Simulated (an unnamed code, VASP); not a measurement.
**Cross-check of SnS (honeycomb SnS bilayer, AA') between VASP and the unnamed code**

One calculation is typed for both programs; each brings its own data sets and cutoff. How far apart do they land? The cell is taken from a series of runs on this material, whose earlier steps may have relaxed or scaled it; both programs get it as it stands.

Program: the unnamed code. Level of theory: plane waves, with VASP 6.6.1 beside it; single point at PBEsol with D3(BJ). Results are calculated unless marked as measured.

**1. The starting structure**

The cell holds 4 atoms: 2 S and 2 Sn. Cell: a = 3.622 Å, b = 3.622 Å, c = 23.920 Å, α = 90.0°, β = 90.0°, γ = 120.0°. Vacuum lies along c.

Coordinates:

```xyz
4
Lattice="3.6217 0.0000 0.0000 -1.8108 3.1365 0.0000 0.0000 0.0000 23.9200" Properties=species:S:1:pos:R:3
S     1.8108    1.0455    8.6666
S     0.0000    2.0910   13.7543
Sn    0.0000    2.0910   10.1619
Sn    1.8108    1.0455   15.2572
```

**2. VASP: single point, PBEsol with D3(BJ)**

A single point gives forces, pressure and levels at one fixed geometry, so differences don't come from the geometry; what else differs is listed under the comparison.

Lines of VASP's logs that name or quote its potential files are left out.

INCAR reads:

```
SYSTEM = SnS
PREC = Accurate
ENCUT = 520
EDIFF = 1E-06
NELM = 100
ISMEAR = -1
SIGMA = 0.05
LREAL = .FALSE.
ALGO = Normal
GGA = PS
IVDW = 12
NBANDS = 26
LORBIT = 11
LWAVE = .FALSE.
LCHARG = .FALSE.
KPAR = 2
ISIF = 0
LDIPOL = .TRUE.
IDIPOL = 3
DIPOL = 0.5 0.5 0.5
LVHAR = .TRUE.
```

POSCAR reads:

```
SnS
1.0
    3.6216703166      0.0000000000      0.0000000000
   -1.8108351583      3.1364584983      0.0000000000
    0.0000000000      0.0000000000     23.9200000000
S Sn
2 2
Direct
    0.6666666667      0.3333333333      0.3623155210
    0.3333333333      0.6666666667      0.5750120978
    0.3333333333      0.6666666667      0.4248299032
    0.6666666667      0.3333333333      0.6378424778
```

KPOINTS reads:

```
Automatic mesh
0
Gamma
12 12 1
0 0 0
```

Potentials, in the order of the species: S_GW and Sn_d_GW (PBE family, release 64).

Started as:

```sh
$ mpirun -np 2 vasp_std
```

Numbers of over 12 decimals in the logs are rounded to 6 here.

Log:

```text
[banner, memory and clock lines left out]
running    2 mpi-ranks, on    1 nodes
 distrk:  each k-point on    1 cores,    2 groups
 distr:  one band on    1 cores,    1 groups

 POSCAR found type information on POSCAR S Sn
 POSCAR found :  2 types and       4 ions
|                                                                             |
|               ----> ADVICE to this user running VASP <----                  |
|                                                                             |
|     You enforced a specific xc type in the INCAR file but a different       |
|     [... a line on the potential file left out ...]
|     I HOPE YOU KNOW WHAT YOU ARE DOING!                                     |
|                                                                             |

 LDA part: xc-table for (Slater+PW92), standard interpolation
 POSCAR, INCAR and KPOINTS ok, starting setup
 FFT: planning ... GRIDC
 FFT: planning ... GRID_SOFT
 FFT: planning ... GRID
 WAVECAR not read
 entering main loop
       N       E                     dE             d eps       ncg     rms          rms(c)
DAV:   1     0.445154523248E+03    0.44515E+03   -0.15111E+04  1234   0.644E+03
DAV:   2     0.933000800813E+02   -0.35185E+03   -0.34023E+03  1820   0.123E+03
DAV:   3    -0.393960767085E+01   -0.97240E+02   -0.95334E+02  1770   0.344E+02
DAV:   4    -0.184575734623E+02   -0.14518E+02   -0.14452E+02  1946   0.107E+02
DAV:   5    -0.190432900198E+02   -0.58572E+00   -0.58460E+00  1736   0.203E+01    0.649E+00
DAV:   6    -0.184324075101E+02    0.61088E+00   -0.31108E+00  1968   0.559E+01    0.348E+00
DAV:   7    -0.184289969305E+02    0.34106E-02   -0.83843E-01  1720   0.689E+00    0.204E+00
DAV:   8    -0.184279397855E+02    0.10571E-02   -0.97021E-02  1952   0.378E+00    0.287E-01
DAV:   9    -0.184246489118E+02    0.32909E-02   -0.18746E-02  1768   0.134E+00    0.193E-01
DAV:  10    -0.184245673046E+02    0.81607E-04   -0.43355E-03  1848   0.670E-01    0.554E-02
DAV:  11    -0.184245727660E+02   -0.54614E-05   -0.41640E-04  1640   0.286E-01    0.307E-02
DAV:  12    -0.184245948116E+02   -0.22046E-04   -0.13258E-04  1792   0.134E-01    0.122E-02
DAV:  13    -0.184246177365E+02   -0.22925E-04   -0.19899E-05  1276   0.584E-02    0.985E-03
DAV:  14    -0.184246719024E+02   -0.54166E-04   -0.25124E-05  1136   0.361E-02    0.511E-03
DAV:  15    -0.184246971411E+02   -0.25239E-04   -0.91047E-06  1216   0.329E-02    0.272E-03
DAV:  16    -0.184247251673E+02   -0.28026E-04   -0.35322E-06   944   0.320E-02    0.153E-03
DAV:  17    -0.184247313440E+02   -0.61767E-05   -0.14311E-06   944   0.221E-02    0.123E-03
DAV:  18    -0.184247417874E+02   -0.10443E-04   -0.75175E-07   928   0.168E-02    0.145E-03
DAV:  19    -0.184247462386E+02   -0.44512E-05   -0.90726E-07   936   0.191E-02    0.549E-04
DAV:  20    -0.184247512378E+02   -0.49992E-05   -0.28924E-07   936   0.942E-03    0.436E-04
DAV:  21    -0.184247535979E+02   -0.23601E-05   -0.15259E-07   808   0.147E-02    0.171E-04
DAV:  22    -0.184247555815E+02   -0.19837E-05   -0.16691E-07   840   0.885E-03    0.176E-04
DAV:  23    -0.184247562269E+02   -0.64534E-06   -0.79999E-08   792   0.931E-03
   1 F= -.19202337E+02 E0= -.19202337E+02  d E =-.103103E-05
```

Parts of OUTCAR (step 2):

```text
ion  position               nearest neighbor table
   1  0.667  0.333  0.362-   3 2.57   3 2.57   3 2.57
   2  0.333  0.667  0.575-   4 2.58   4 2.58   4 2.58
   3  0.333  0.667  0.425-   1 2.57   1 2.57   1 2.57
   4  0.667  0.333  0.638-   2 2.58   2 2.58   2 2.58

  LATTYP: Found a hexagonal cell.
 ALAT       =     3.6216703166
 C/A-ratio  =     6.6046873152

 Subroutine GETGRP returns: Found  6 space group operations
 (whereof  6 operations were pure point group operations)

The static configuration has the point symmetry C_3v.

 Found     19 irreducible k-points:

   k-points           NKPTS =     19   k-points in BZ     NKDIM =     19   number of bands    NBANDS=     26

   dimension x,y,z NGX =    28 NGY =   28 NGZ =  180
   dimension x,y,z NGXF=    56 NGYF=   56 NGZF=  360

   ENCUT  =  520.0 eV  38.22 Ry    6.18 a.u.   6.73  6.73 44.48*2*pi/ulx,y,z

   NELECT =      40.0000    total number of electrons

 k-points in reciprocal lattice and weights: Automatic mesh
   0.00000000  0.00000000  0.00000000       0.007
   0.08333333  0.00000000  0.00000000       0.042
   0.16666667  0.00000000  0.00000000       0.042
   0.25000000  0.00000000  0.00000000       0.042
   0.33333333  0.00000000  0.00000000       0.042
   0.41666667  0.00000000  0.00000000       0.042
   0.50000000  0.00000000  0.00000000       0.021
   0.08333333  0.08333333  0.00000000       0.042
   0.16666667  0.08333333  0.00000000       0.083
[...]
0.33333333  0.25000000  0.00000000       0.083
   0.33333333  0.33333333  0.00000000       0.014

 dipolmoment           0.000000      0.000000     -0.109457 electrons x Angstroem

 average (electrostatic) potential at core
       1 -95.8944       2 -96.6863       3 -81.5201       4 -82.2665

 E-fermi :  -1.4179

 k-point     1 :       0.0000    0.0000    0.0000
  band No.  band energies     occupation
    ...
     16      -3.2752      2.00000
     17      -3.2752      2.00000
     18      -2.4959      2.00000
     19      -2.4959      2.00000
     20      -2.3728      2.00000
     21       0.1074      0.00000
     22       1.2014      0.00000
     23       2.4273      0.00000
     24       2.9078      0.00000
     25       2.9116      0.00000
    ...

 k-point     2 :       0.0833    0.0000    0.0000
  band No.  band energies     occupation
    ...
     16      -3.6052      2.00000
     17      -3.3727      2.00000
     18      -2.9944      2.00000
     19      -2.5941      2.00000
     20      -2.2781      2.00000
     21       0.4565      0.00000
     22       1.5221      0.00000
     23       2.4430      0.00000
     24       2.6045      0.00000
     25       2.9643      0.00000
    ...

 k-point     3 :       0.1667    0.0000    0.0000
  band No.  band energies     occupation
    ...
     16      -3.9254      2.00000
     17      -3.6201      2.00000
     18      -3.5606      2.00000
     19      -2.8432      2.00000
     20      -2.1660      2.00000
     21       0.7491      0.00000
     22       1.5799      0.00000
     23       1.8788      0.00000
     24       2.7882      0.00000
     25       2.9811      0.00000
    ...

 Edisp (eV)   -0.77758

  energy-cutoff  :      520.00
  volume of cell :      271.71
      direct lattice vectors                 reciprocal lattice vectors
     3.621670317  0.000000000  0.000000000     0.276115690  0.159415468  0.000000000
    -1.810835158  3.136458498  0.000000000     0.000000000  0.318830936  0.000000000
     0.000000000  0.000000000 23.920000000     0.000000000  0.000000000  0.041806020

 POSITION                                       TOTAL-FORCE (eV/Angst)
 -----------------------------------------------------------------------------------
      1.81084      1.04549      8.66659         0.000000     -0.000000      0.072013
     -0.00000      2.09097     13.75429         0.000000     -0.000000      0.100863
     -0.00000      2.09097     10.16193        -0.000000      0.000000     -0.089800
      1.81084      1.04549     15.25719        -0.000000     -0.000000     -0.083076
 -----------------------------------------------------------------------------------
    total drift:                                0.000000     -0.000000      0.001282

  FREE ENERGIE OF THE ION-ELECTRON SYSTEM (eV)
  ---------------------------------------------------
  free  energy   TOTEN  =       -19.2023374257 eV

  energy  without entropy=      -19.2023363947  energy(sigma->0) =      -19.20233691

 vacuum level on the upper side and lower side of the slab         2.667         4.411

 total charge
# of ion       s       p       d       f       tot
--------------------------------------------------
    1        1.356   2.282   0.030   0.000   3.668
    2        1.361   2.275   0.031   0.000   3.667
    3        1.233   0.856  10.029   0.027  12.146
    4        1.232   0.856  10.027   0.027  12.142
--------------------------------------------------
tot          5.182   6.270  20.118   0.054  31.623

[... 3 further parts left out ...]
```

**3. The unnamed code: single point, PBEsol with D3(BJ)**

The unnamed code runs on its default PAW (the set named soft_2) files.

The same cell, functional, mesh and smearing now go to the unnamed code, which takes its cutoff from its data sets.

input.yaml reads:

```yaml
crystal:
  lattice:
    - [3.6216703166, 0.0, 0.0]
    - [-1.8108351583, 3.1364584983, 0.0]
    - [0.0, 0.0, 23.92]
  atoms:
    - { symbol: S, position: [0.6666666667, 0.3333333333, 0.362315521] }
    - { symbol: S, position: [0.3333333333, 0.6666666667, 0.5750120978] }
    - { symbol: Sn, position: [0.3333333333, 0.6666666667, 0.4248299032] }
    - { symbol: Sn, position: [0.6666666667, 0.3333333333, 0.6378424778] }
hamiltonian:
  xc: pbesol
  pseudopotentials: { kind: paw }
  dispersion: d3bj
kpoints:
  mp_grid: { grid: [12, 12, 1] }
scf:
  occupations: { method: fermi_dirac, width: 0.05 }
  n_extra_bands: 5
efield:
  axis: 3
  dipole_correction: true
  ramp_width: 0.04
output:
  forces: true
  eigenvalues: true
```

Started as:

```sh
$ dft run input.yaml --threads 2 --pin off --max-ram 4608MiB --backend cpu --events-out ev --progress --plain --runs-dir out
```

Log:

```text
scf.n_extra_bands = 5 over 20 filled bands (N_el = 40.0): the run solves 25 bands
Engine: dft, aarch64-unknown-linux-gnu
Pseudopotentials: kind: paw
Pseudopotential: S, paw, valence charge 6, recommended cutoff 420 eV (normal), S.paw
Pseudopotential: Sn, paw, valence charge 14, recommended cutoff 420 eV (normal), Sn.paw
Functional definition: PBEsol
  exchange = pbesol_x
  correlation = pbesol_c
Crystal: 4 atoms, lattice volume = 271.713 Å³
Basis set: ecut = 420 eV, 5239 PW (Γ), exchange–correlation on 50×50×320 points (8 copies of the dense FFT grid, shifted against one another)
Bands: 25, of which v1, the nominal top of the filled ones, is band 20 counted from 1 (19 counted from 0)
Symmetry: 6 space group operations
Space group: P3m1 (ITA 156), of the structure as read, at distance tolerance 6.5e-5 Å
k-points: 19 of 144 (time reversal used)
Non-local potential: S, projectors of the file, l = 0: 2, l = 1: 2, l = 2: 2
Non-local potential: Sn, projectors of the file, l = 0: 2, l = 1: 2, l = 2: 2, l = 3: 2
PAW form: soft (Blöchl's): semilocal exchange-correlation on the pseudo side does not see the compensation charge
PAW frozen core: S, regenerated for the run's functional, and the local potential with it (the file was generated under x = pbe(κ = 0.804, μ = 0.219515), c = pbe(β = 0.066725))
PAW frozen core: Sn, regenerated for the run's functional, and the local potential with it (the file was generated under x = pbe(κ = 0.804, μ = 0.219515), c = pbe(β = 0.066725))
PAW one-centre angular grid: S, 110 points (default); XC on 64 Gauss nodes
PAW one-centre angular grid: Sn, 590 points (default); XC on 64 Gauss nodes
Initial density: superposition of atomic densities (neutral atoms: chi_scale 0, normalization atom), corrected by the library's trained network
Initial wavefunctions: pseudopotential atomic-orbital guess
Functional: x = pbesol(κ = 0.804, μ = 0.123457), c = pbesol(β = 0.046)
SCF iter   1: F=—  HF=-13671.311776 eV  |F-HF|=—  |Δ(HF+E_count)|=         —  Δρ=3.95e-3  dr2=1.35e-1  ethr=1.77e-3  p=0.133 e·Å  D=8.89e-2 V/Å  ΔV_dip=-2.13 eV  dr2_dipole=2.24e-2  V_vac-E_F(+/−)=3.71/5.84 eV  ⟨swp⟩=9.4  Hψ=2909  notcnv=0
efield: sawtooth ramp at fractional position 0.9801 (placed from the atoms, in the widest stretch of the axis that holds none; the zero of the levels goes with the place), width 0.0400; the density the first Hamiltonian is built on has a dipole p = 0.133 e·Å; the dipole correction subtracts the counter field D = 8.89e-2 V/Å, which shifts the + side's vacuum level by -2.13 eV against the − side's; the planar-averaged density in the ramp window peaks in size at 8.3e-6 e/Å³
preconditioner: auto → none  [insulator: Δε(μ)=1.278 eV  Ē_g=16.329 eV  σ=0.050 eV  W_gap=1.00  n_scr=14 (ndim 8)  ℏωp=14.2 eV  f_vac=0.566  D(μ)=0.00/eV (n_scr^D=0)  ε∞_Penn≈1.8]
SCF iter   2: F=—  HF=-13671.403480 eV  |F-HF|=—  |Δ(HF+E_count)|=   9.17e-2  Δρ=5.73e-3  dr2=7.16e-1  ethr=3.39e-4  p=0.004 e·Å  D=2.56e-3 V/Å  ΔV_dip=-0.06 eV  dr2_dipole=2.94e-1  V_vac-E_F(+/−)=4.94/5.01 eV  ⟨swp⟩=3.8  Hψ=1119  notcnv=0  defer=7  recentre
SCF iter   3: F=—  HF=-13671.287828 eV  |F-HF|=—  |Δ(HF+E_count)|=   1.16e-1  Δρ=1.99e-3  dr2=3.13e-2  ethr=3.39e-4  p=0.129 e·Å  D=8.56e-2 V/Å  ΔV_dip=-2.05 eV  dr2_dipole=7.83e-3  V_vac-E_F(+/−)=3.84/5.89 eV  ⟨swp⟩=4.5  Hψ=1458  notcnv=0  defer=9
SCF iter   4: F=—  HF=-13671.282597 eV  |F-HF|=—  |Δ(HF+E_count)|=   5.23e-3  Δρ=5.29e-4  dr2=9.98e-4  ethr=7.82e-5  p=0.113 e·Å  D=7.50e-2 V/Å  ΔV_dip=-1.79 eV  dr2_dipole=1.61e-6  V_vac-E_F(+/−)=4.02/5.81 eV  ⟨swp⟩=2.1  Hψ=654  notcnv=0  defer=9
SCF iter   5: F=—  HF=-13671.283025 eV  |F-HF|=—  |Δ(HF+E_count)|=   4.27e-4  Δρ=3.56e-4  dr2=1.45e-3  ethr=2.50e-6  p=0.113 e·Å  D=7.49e-2 V/Å  ΔV_dip=-1.79 eV  dr2_dipole=2.78e-5  V_vac-E_F(+/−)=4.06/5.85 eV  ⟨swp⟩=2.9  Hψ=842  notcnv=0  defer=9
SCF iter   6: F=—  HF=-13671.282998 eV  |F-HF|=—  |Δ(HF+E_count)|=   2.72e-5  Δρ=1.85e-4  dr2=8.42e-5  ethr=2.50e-6  p=0.111 e·Å  D=7.39e-2 V/Å  ΔV_dip=-1.77 eV  dr2_dipole=2.48e-7  V_vac-E_F(+/−)=4.06/5.83 eV  ⟨swp⟩=2.0  Hψ=542  notcnv=0  defer=9
SCF iter   7: F=—  HF=-13671.283249 eV  |F-HF|=—  |Δ(HF+E_count)|=   2.51e-4  Δρ=3.37e-5  dr2=3.05e-6  ethr=2.10e-7  p=0.110 e·Å  D=7.30e-2 V/Å  ΔV_dip=-1.75 eV  dr2_dipole=1.48e-7  V_vac-E_F(+/−)=4.08/5.83 eV  ⟨swp⟩=2.2  Hψ=649  notcnv=0  defer=9
SCF iter   8: F=—  HF=-13671.283259 eV  |F-HF|=—  |Δ(HF+E_count)|=   1.01e-5  Δρ=9.18e-6  dr2=2.44e-7  ethr=7.62e-9  p=0.109 e·Å  D=7.29e-2 V/Å  ΔV_dip=-1.74 eV  dr2_dipole=2.79e-8  V_vac-E_F(+/−)=4.08/5.83 eV  ⟨swp⟩=2.4  Hψ=717  notcnv=0  defer=9
SCF iter   9: F=-13671.283259 eV  HF=-13671.283259 eV  |F-HF|=1.70e-8  |Δ(HF+E_count)|=   2.70e-7  Δρ=2.90e-6  dr2=2.55e-8  ethr=2.50e-10  p=0.109 e·Å  D=7.29e-2 V/Å  ΔV_dip=-1.74 eV  dr2_dipole=1.02e-9  V_vac-E_F(+/−)=4.08/5.83 eV  ⟨swp⟩=10.1  Hψ=2387  notcnv=0
SCF 1 converged in 9 iterations: F = -13671.283259 eV  dr2 = 2.55e-8
  greatest PAW one-centre occupation: 0.992 electrons in one spin orbital (limit 2), on the Sn atom at site 3 (counted from 0), in its partial waves of l = 2
SCF converged after 9 iterations
Free energy (F): -13671.283259 eV
Harris-Foulkes:  -13671.283259 eV  (|F-HF|=1.70e-8)
Internal energy: -13671.283258 eV  (E = F + TS)
E sigma→0 (E₀):  -13671.283259 eV
Entropy (-TS):   -0.000001 eV (-0.000 meV/atom)
Fermi energy:    -0.211271 eV
Dipole field:    D = 0.072911 V/Å  (p = 0.109481 e·Å, saw-weighted, corrected)
Work function:   Φ+ = 4.0837 eV   Φ− = 5.8277 eV
Levels:          The Fermi level and band energies are counted from a zero that moves with the ramp; work functions are not
--- Per-component energies (eV) ---
  E_band       = -548.435627
  E_kinetic    = 585.287807
  E_local      = -21771.736673  (includes V_loc(G=0)·N_el)
  E_nonlocal   = -3.158692
  E_hartree    = 10862.372065
  E_xc         = -950.138508
  E_vxc        = -367.329971  (∫ρ·V_xc dr)
  E_paw        = -9296.128536  (= ΣΔE_a)
  E_vpaw       = -715.378149  (= ΣTr[D̂ρ^β])
  E_aug_tail   = 0.000002  (compensation charges beyond the density's cutoff)
  E_efield     = 0.003991  (sawtooth field / dipole correction)
  E_vefield    = -0.860925  (∫n·V_field dr)
  E_ewald      = 6902.299412
  E_disp       = -0.777705  (pairwise vdW)
  E_core_change = 0.693578  (= ΣΔE_core)
  E_smearing   = -0.000001  (= −TS)
  E_closure    = 0.000000  (closes the sum)
  Σ components = -13671.283259   (vs F -13671.283259, Δ=0.00e0)
--- Forces (eV/Å), atoms counted from 1 ---
  atom   1  S     -0.00000000     0.00000000     0.06963036
  atom   2  S      0.00000000    -0.00000000     0.09805973
  atom   3  Sn     0.00000000    -0.00000000    -0.08689805
  atom   4  Sn     0.00000000     0.00000000    -0.08074722
  max |Σ_I F_I| component: 4.48e-5 eV/Å
--- Band table (eV; the first three rows and the last of 19) ---
  k-point 0: bands = [... 16 lower, -2.0698, -1.2904, -1.2904, -1.1664, 1.3145, 2.4090, 3.6211, 4.1195, ... 1 higher]
  k-point 1: bands = [... 16 lower, -2.1672, -1.7884, -1.3885, -1.0718, 1.6636, 2.7299, 3.6486, 3.8031, ... 1 higher]
  k-point 2: bands = [... 16 lower, -2.4144, -2.3540, -1.6373, -0.9597, 1.9575, 2.7881, 3.0867, 3.9958, ... 1 higher]
  k-point 18: bands = [... 16 lower, -4.0592, -3.1462, -2.1915, -1.3347, 0.3540, 1.2780, 2.2734, 2.9239, ... 1 higher]
```

Elapsed: 7.8 s, on 2 threads of Arm Neoverse V1, shared host; peak memory 0.48 GiB.

The column dr2 measures how far the density is from self-consistency, as an energy; F and HF (Harris–Foulkes) agree once it is small.

**4. Comparison**

Known differences besides the PAW data sets themselves: the cutoff is 420 eV in the unnamed code and 520 eV in VASP; the unnamed code makes its cores anew for this functional, VASP keeps those of its PBE data sets; VASP leaves aspherical gradient terms in its spheres out (LASPH is not set), the unnamed code keeps them. Total energies have different zeros and are not compared.

Both answers:

```
              quantity  unnamed  VASP  difference
gap on the k mesh (eV)   1.216  1.215      +0.001
```

Forces (eV/Å; atoms numbered as in POSCAR):

```
atom       unnamed x, y, z          VASP x, y, z
  S1   0.000, 0.000, 0.070   0.000, 0.000, 0.072
  S2   0.000, 0.000, 0.098   0.000, 0.000, 0.101
 Sn3  0.000, 0.000, -0.087  0.000, 0.000, -0.090
 Sn4  0.000, 0.000, -0.081  0.000, 0.000, -0.083
```

The forces differ by 1.5 meV/Å r.m.s., which is 3.0 % of the r.m.s. force of 0.05 eV/Å (both taken over all components).

**5. What moves the difference**

How far does this hang on the set-up? Further runs change one program's set-up at a time, as the table lists.

```
                                                        run  r.m.s. force difference (meV/Å)
                                                   as above                              1.5
VASP with the data sets S_h and Sn_d and a cutoff of 650 eV                               15
```

**6. What came out**

```yaml
r_m_s_force_difference_single_point_pbesol_with_d3_bj: 1.5 meV/Å
```

The r.m.s. force difference is 1.5 meV/Å (single point, PBEsol with D3(BJ)), within the 12 meV/Å picked in this series as the mark of a large difference. For single point, PBEsol with D3(BJ): no further run halves the r.m.s. force difference (one raises it to 15 meV/Å). Differences of this kind measure data sets and numerical settings, not the functional's error against experiment.

[Lines on the potential files, build, host, timing and source positions are cut from VASP's logs without a mark.]

[Logs are printed without paths, hosts, clocks, repeated set-up lines and the standing remarks that a program may print on its own settings, such as how far it seeks lower states.]

[Hosts, paths, dates, database ids (printed as entryN), source tags and the programs' standing remarks are cut or masked in the printed files.]
